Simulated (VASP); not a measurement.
All values below come from LDA (Ceperley-Alder, Perdew-Zunger), VASP's LDA PAW potentials (set 64) (plane waves; VASP).

Input for VASP

**KPOINTS**
```
Automatic mesh
0
Gamma
 15 15 15
0 0 0
```

**POSCAR**
```
TaC
1
   -0.0000000000     2.1580258616     2.1580258616
    2.1580258616     0.0000000000     2.1580258616
    2.1580258616     2.1580258616     0.0000000000
Ta C
1 1
Direct
  1.0000000000   0.0000000000   1.0000000000
  0.5000000000   0.5000000000   0.5000000000
```

**INCAR**
```
LREAL = .FALSE.   ! projection in real space or not
PSTRESS = 300
EDIFFG = -0.02   ! ionic stop
NELM = 100
SIGMA = 0.1   ! width (eV)
LASPH = .TRUE.   ! aspherical one-centre terms
IBRION = 2
LMAXMIX = 6   ! l cut-off of mixed one-centre charges
PREC = Accurate
ISMEAR = 1
NSW = 40
ENCUT = 620
EDIFF = 1E-6   ! SCF stop (eV)
LWAVE = .FALSE.
ISIF = 3   ! ions, shape and volume
SYSTEM = TaC
LCHARG = .FALSE.
ALGO = Normal
```

POTCAR, in this order: Ta_pv C (LDA.64 set). Program: vasp_std.

What VASP printed:

File OSZICAR:
```
       N       E                     dE             d eps       ncg     rms          rms(c)
DAV:   1     0.860859343287E+02    0.86086E+02   -0.93020E+03  2640   0.155E+03
DAV:   2    -0.242002046359E+02   -0.11029E+03   -0.10609E+03  3040   0.349E+02
DAV:   3    -0.276134601280E+02   -0.34133E+01   -0.33605E+01  3392   0.535E+01
DAV:   4    -0.276606066941E+02   -0.47147E-01   -0.46872E-01  3026   0.567E+00
DAV:   5    -0.276613372219E+02   -0.73053E-03   -0.72919E-03  3332   0.585E-01    0.299E+01
DAV:   6    -0.242466921254E+02    0.34146E+01   -0.15069E+01  2848   0.323E+01    0.119E+01
DAV:   7    -0.241842136223E+02    0.62479E-01   -0.27999E-01  2888   0.511E+00    0.681E+00
DAV:   8    -0.241522215883E+02    0.31992E-01   -0.45308E-02  2810   0.186E+00    0.290E-01
DAV:   9    -0.241514360881E+02    0.78550E-03   -0.49853E-03  3062   0.472E-01    0.123E-01
DAV:  10    -0.241513332970E+02    0.10279E-03   -0.75225E-04  2963   0.302E-01    0.281E-02
DAV:  11    -0.241513176807E+02    0.15616E-04   -0.62085E-05  2990   0.776E-02    0.129E-02
DAV:  12    -0.241513177701E+02   -0.89401E-07   -0.20320E-06  2492   0.170E-02
   1 F= -.20387656E+02 E0= -.20387337E+02  d E =-.203877E+02
```

### OUTCAR
```
------------------------ aborting loop because EDIFF is reached ----------------------------------------
  FORCE on cell =-STRESS in cart. coord.  units (eV):
  Direction    XX          YY          ZZ          XY          YZ          ZX
  --------------------------------------------------------------------------------------
  Total        3.7716615      3.7716615      3.7716615      0.0000000      0.0000000     -0.0000000
  in kB      300.6376472    300.6376472    300.6376472      0.0000000      0.0000000     -0.0000000
  external PRESSURE =       0.6376472 kB  Pullay stress =     300.0000000 kB
  volume of cell :       20.10
      direct lattice vectors                 reciprocal lattice vectors
     0.000000000  2.158025862  2.158025862    -0.231693238  0.231693238  0.231693238
     2.158025862  0.000000000  2.158025862     0.231693238 -0.231693238  0.231693238
     2.158025862  2.158025862  0.000000000     0.231693238  0.231693238 -0.231693238
  FREE ENERGIE OF THE ION-ELECTRON SYSTEM (eV)
  ---------------------------------------------------
  free  energy   TOTEN  =       -24.1513177701 eV

  energy  without entropy=      -24.1503602634  energy(sigma->0) =      -24.15099860
  enthalpy is  TOTEN    =       -20.3876558691 eV   P V=        3.7636619010

 reached required accuracy - stopping structural energy minimisation
```
(Selected blocks of OUTCAR.)

The compound is TaC in the rock salt structure. It was relaxed first under an external pressure of 30 GPa. The electron count is odd and the run is not spin-polarised, which forces a metal.
